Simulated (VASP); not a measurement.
```
CELL_PARAMETERS angstrom
      0.00000     1.77776     1.77977
      1.79660     0.00000     1.77977
      1.79660     1.77776     0.00000
ATOMIC_POSITIONS crystal
  Cu 0.00000 0.00000 0.00000
```

The base run (VASP): PBE GGA, plane waves, VASP's PBE PAW potentials (set 64). Run with 400 eV cut-off, 16×16×16 Γ-centred mesh, first-order Methfessel-Paxton smearing of 0.10 eV, potentials Cu.

One setting is varied; ΔE counts from the most expensive setting. The base run took about 40 core-seconds. The timings are rough (shared machines, no repeats); factors under 2 mean little.

Pressures at a finite cut-off, here 400 eV, hold a Pulay part, which wasn't tested here.

```json
[
 {"setting": "KGAMMA = .TRUE., KSPACING = 0.8, KPOINTS file removed", "cost over the base run": "about 1/6", "electronic steps": "11", "ΔE (meV/atom)": "169.9", "pressure (GPa)": "9.78"},
 {"setting": "KGAMMA = .TRUE., KSPACING = 0.5, KPOINTS file removed", "cost over the base run": "about 1/4", "electronic steps": "12", "ΔE (meV/atom)": "-41.6", "pressure (GPa)": "7.61"},
 {"setting": "KGAMMA = .TRUE., KSPACING = 0.35, KPOINTS file removed", "cost over the base run": "about 1/3", "electronic steps": "12", "ΔE (meV/atom)": "-13.0", "pressure (GPa)": "7.89"},
 {"setting": "KGAMMA = .TRUE., KSPACING = 0.3, KPOINTS file removed", "cost over the base run": "about 1/2", "electronic steps": "12", "ΔE (meV/atom)": "-6.2", "pressure (GPa)": "7.53"},
 {"setting": "KGAMMA = .TRUE., KSPACING = 0.25, KPOINTS file removed", "cost over the base run": "within a factor of 2", "electronic steps": "12", "ΔE (meV/atom)": "-1.0", "pressure (GPa)": "7.71"},
 {"setting": "base run", "cost over the base run": "reference", "electronic steps": "12", "ΔE (meV/atom)": "0.0", "pressure (GPa)": "7.93"}
]
```

Left out are runs that failed, have no time on record or changed the cell.

The compound is Cu in the fcc structure. The cell was not relaxed at this level, it is distorted from the ideal structure.
